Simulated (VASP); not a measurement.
VASP runs on Re (hcp) share one base input (PBE GGA, plane waves, VASP's PBE PAW potentials (set 64)) and change the settings named in each case.

### POSCAR
```
Re
1.0
  1.3497720000  -2.3483580000   0.0000000000
  1.3497720000   2.3483580000   0.0000000000
  0.0000000000   0.0000000000   4.4494970000
Re
2
direct
  0.3333330000   0.6666670000   0.2500000000
  0.6829170000   0.3495830000   0.7500000000
```

### KPOINTS
```
Regular mesh
0
gamma
 14 14 8
0 0 0
```

### INCAR
```
# general
SYSTEM =Re
PREC   =Accurate
ENCUT  =400
LREAL  =.False.
LASPH  =.True.

# electronic loop
EDIFF  =1E-6
NELM   =100
ALGO   =Normal
LMAXMIX=6

# smearing
ISMEAR =1
SIGMA  =0.1

# functional
GGA    =PE

# ions
ISIF   =2

# output
LWAVE  =.False.
LCHARG =.False.
```

POTCAR, in this order: Re (PBE.64 set). Program: vasp_std.

| change | pressure (GPa) | electronic steps |
|---|---|---|
| base run | 24.37 | 11 |
| AMIX = 0.05, BMIX = 0.0001, IMIX = 4 | 24.40 | 15 |
| AMIX = 0.6, BMIX = 3.0, IMIX = 4 | 24.35 | 13 |
| AMIX = 0.2, BMIX = 3.0, IMIX = 1 | 24.42 | 45 |
| AMIX = 1.0, BMIX = 1.0, IMIX = 4 | 24.25 | 12 |
| AMIX = 0.1, BMIX = 0.0001, IMIX = 1 | 24.08 | 53 |
 Unless said otherwise, spin-orbit coupling is left out, though it shifts the bands of the heavy elements here.

Left out are runs that ran out of time, are held back, or changed the cell or the kind of run, fixed moments of cells without a moment, rows past the twelfth, gaps on odd meshes and pressures of charged cells.

The mixing tags change only the path to self-consistency, not the converged result. The spread in pressure is the error left when the electronic loop stops at EDIFF = 1E-6, not a physical effect.

The compound is Re in the hcp structure. The cell was not relaxed at this level, it is distorted from the ideal structure.
